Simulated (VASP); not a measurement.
VASP input:

KPOINTS:
```
Automatic mesh
0
Monkhorst-Pack
6 5 1
0 0 0
```

**INCAR**
```
SYSTEM = Sn
PREC = Accurate
ENCUT = 400
EDIFF = 1E-6
NELM = 100
ALGO = Normal
LREAL = .FALSE.
LASPH = .TRUE.
ISMEAR = 1
SIGMA = 0.1
GGA = PE
LMAXMIX = 4
LWAVE = .FALSE.
LCHARG = .FALSE.
ISIF = 2
```

**POSCAR**
```
Sn
1
    4.5723620000     0.0000000000     0.0000000000
   -2.2861810000     3.9597810000     0.0000000000
    0.0000000000     0.0000000000    12.4533760000
Sn
4
Direct
  0.0000000000   0.0000000000   0.2500000000
  0.0000000000   0.0000000000   0.7500000000
  0.3333330000   0.6666670000   0.2500000000
  0.6666670000   0.3333330000   0.7500000000
```

POTCAR, in this order: Sn_d (PBE.64 set). Program: vasp_std.

Output

standard output:
```
 POSCAR found type information on POSCAR Sn
 POSCAR found :  1 types and       4 ions
 Reading from existing POTCAR
 Reading from existing POTCAR
 LDA part: xc-table for (Slater+PW92), standard interpolation

 -----------------------------------------------------------------------------
|                                                                             |
|           W    W    AA    RRRRR   N    N  II  N    N   GGGG   !!!           |
|           W    W   A  A   R    R  NN   N  II  NN   N  G    G  !!!           |
|           W    W  A    A  R    R  N N  N  II  N N  N  G       !!!           |
|           W WW W  AAAAAA  RRRRR   N  N N  II  N  N N  G  GGG   !            |
|           WW  WW  A    A  R   R   N   NN  II  N   NN  G    G                |
|           W    W  A    A  R    R  N    N  II  N    N   GGGG   !!!           |
|                                                                             |
|     Your reciprocal lattice and k-lattice belong to different lattice       |
|     classes:                                                                |
|                                                                             |
|        The reciprocal lattice is hexagonal,                                 |
|        whereas your k-lattice is simple monoclinic.                         |
|                                                                             |
|     Results are often still useful ...                                      |
|                                                                             |
 -----------------------------------------------------------------------------

 POSCAR, INCAR and KPOINTS ok, starting setup
 WAVECAR not read
 entering main loop
       N       E                     dE             d eps       ncg     rms          rms(c)
DAV:   1     0.479979793258E+03    0.47998E+03   -0.25860E+04  1024   0.176E+03
DAV:   2     0.435423223756E+02   -0.43644E+03   -0.43338E+03  1014   0.450E+02
DAV:   3    -0.106656632320E+02   -0.54208E+02   -0.53368E+02  1208   0.177E+02
DAV:   4    -0.127736628118E+02   -0.21080E+01   -0.21048E+01  1064   0.396E+01
DAV:   5    -0.128463123771E+02   -0.72650E-01   -0.72627E-01  1351   0.702E+00    0.483E+00
DAV:   6    -0.127146258129E+02    0.13169E+00   -0.80956E-02  1135   0.294E+00    0.284E+00
DAV:   7    -0.126546380544E+02    0.59988E-01   -0.18527E-01  1153   0.369E+00    0.278E-01
DAV:   8    -0.126622271882E+02   -0.75891E-02   -0.34084E-02  1094   0.236E+00    0.147E-01
DAV:   9    -0.126623757329E+02   -0.14854E-03   -0.21309E-03  1505   0.662E-01    0.537E-02
DAV:  10    -0.126626011561E+02   -0.22542E-03   -0.58116E-04  1054   0.292E-01    0.314E-02
DAV:  11    -0.126626130357E+02   -0.11880E-04   -0.78452E-05  1203   0.144E-01    0.671E-03
DAV:  12    -0.126626236272E+02   -0.10591E-04   -0.34045E-05  1031   0.801E-02    0.549E-03
DAV:  13    -0.126626246774E+02   -0.10502E-05   -0.82752E-06   894   0.362E-02    0.199E-03
DAV:  14    -0.126626242582E+02    0.41911E-06   -0.20002E-06   721   0.207E-02
   1 F= -.12662624E+02 E0= -.12663152E+02  d E =0.158420E-02
```

### OUTCAR
```
------------------------ aborting loop because EDIFF is reached ----------------------------------------
  FORCE on cell =-STRESS in cart. coord.  units (eV):
  Direction    XX          YY          ZZ          XY          YZ          ZX
  --------------------------------------------------------------------------------------
  Total        6.3224516      6.3224495     -0.0294300      0.0000000     -0.0000000      0.0000000
  in kB       44.9259447     44.9259300     -0.2091229      0.0000000     -0.0000000      0.0000000
  external PRESSURE =      29.8809172 kB  Pullay stress =       0.0000000 kB
  volume of cell :      225.48
      direct lattice vectors                 reciprocal lattice vectors
     4.572362000  0.000000000  0.000000000     0.218705343  0.126269609  0.000000000
    -2.286181000  3.959781000  0.000000000     0.000000000  0.252539219  0.000000000
     0.000000000  0.000000000 12.453376000     0.000000000  0.000000000  0.080299511
 POSITION                                       TOTAL-FORCE (eV/Angst)
 -----------------------------------------------------------------------------------
      0.00000      0.00000      3.11334        -0.000000      0.000000      0.000000
      0.00000      0.00000      9.34003         0.000000      0.000000      0.000000
     -0.00000      2.63986      3.11334        -0.000000      0.000000     -0.000000
      2.28618      1.31993      9.34003         0.000000     -0.000000      0.000000
 -----------------------------------------------------------------------------------
    total drift:                                0.000000     -0.000000      0.000000
  FREE ENERGIE OF THE ION-ELECTRON SYSTEM (eV)
  ---------------------------------------------------
  free  energy   TOTEN  =       -12.6626242582 eV

  energy  without entropy=      -12.6642084608  energy(sigma->0) =      -12.66315233
```
(Selected blocks of OUTCAR.)

Task: Read the log: what went wrong, and how is it fixed?

Result: The cause: the mesh has unequal divisions along equivalent axes and breaks the lattice's symmetry. The run ends without an error. Against the sound run, the energy per atom (σ→0) goes up by 0.013 eV/atom; the pressure drops by 0.42 GPa. These shifts don't come from the unequal divisions alone: the faulty mesh also misses Γ and has one division along c, where the sound one is Γ-centred and has two. To mend it, correct KPOINTS.
### KPOINTS
```
Automatic mesh
0
Gamma
6 6 2
0 0 0
```
The mended run (PBE GGA, plane waves, VASP's PBE PAW potentials (set 64)) converges, and its OSZICAR ends with
```
   1 F= -.12716884E+02 E0= -.12716187E+02  d E =-.208897E-02
```

The structure was generated: Sn was put into the graphite type (P6_3/mmc), which need not be its known phase. The cell was not relaxed at this level.
